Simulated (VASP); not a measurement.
VASP input:

INCAR:
```
! general
SYSTEM   =  CdF2
PREC     =  Accurate
ENCUT    =  600
LREAL    =  .False.
LASPH    =  .True.

! electronic loop
EDIFF    =  1E-7
NELM     =  100
ALGO     =  Normal
LMAXMIX  =  4

! smearing
ISMEAR   =  0
SIGMA    =  0.05

! functional
GGA      =  PE

! ions
ISIF     =  2

! output
LWAVE    =  .False.
LCHARG   =  .False.
```

KPOINTS:
```
Regular mesh
0
G
 6 6 6
```

POSCAR:
```
CdF2
1
   -0.0068659190     2.7463675880     2.7463675880
    2.7463675880    -0.0068659190     2.7463675880
    2.7395016690     2.7395016690     0.0000000000
Cd F
1 2
Direct
  0.0000000000   0.0000000000   1.0000000000
  0.2500000000   0.2500000000   0.2500000000
  0.7500000000   0.7500000000   0.7500000000
```

POTCAR, in this order: Cd F (PBE.64 set). Program: vasp_std.

**Question.** Translate this PBE calculation to Quantum ESPRESSO's pw.x.

**Answer.** One equivalent input (not run):
```
&CONTROL
  calculation = 'scf'
  pseudo_dir = './pseudo'
  outdir = './out'
  tprnfor = .true.
  tstress = .true.
/
&SYSTEM
  ibrav = 0
  nat = 3
  ntyp = 2
  ecutwfc = 102
  occupations = 'smearing'
  smearing = 'gaussian'
  degauss = 0.003675
  input_dft = 'pbe'
/
&ELECTRONS
  conv_thr = 7.3e-09
  electron_maxstep = 100
/
ATOMIC_SPECIES
  Cd 112.414 Cd.upf
  F 18.998 F.upf
CELL_PARAMETERS angstrom
    -0.0068659    2.7463676    2.7463676
     2.7463676   -0.0068659    2.7463676
     2.7395017    2.7395017    0.0000000
ATOMIC_POSITIONS crystal
  Cd   0.0000000  0.0000000  1.0000000
  F    0.2500000  0.2500000  0.2500000
  F    0.7500000  0.7500000  0.7500000
K_POINTS automatic
  6 6 6 0 0 0
```
Limits of the translation: the potentials are each code's own (VASP's PAW set, PseudoDojo norm-conserving files in pw.x), so ENCUT and ecutwfc are chosen apart and not converted; conv_thr bounds pw.x's estimated SCF error, while EDIFF bounds the energy change between steps.

The compound is CdF2 in the fluorite structure. This cell was strained or had an atom moved on purpose.
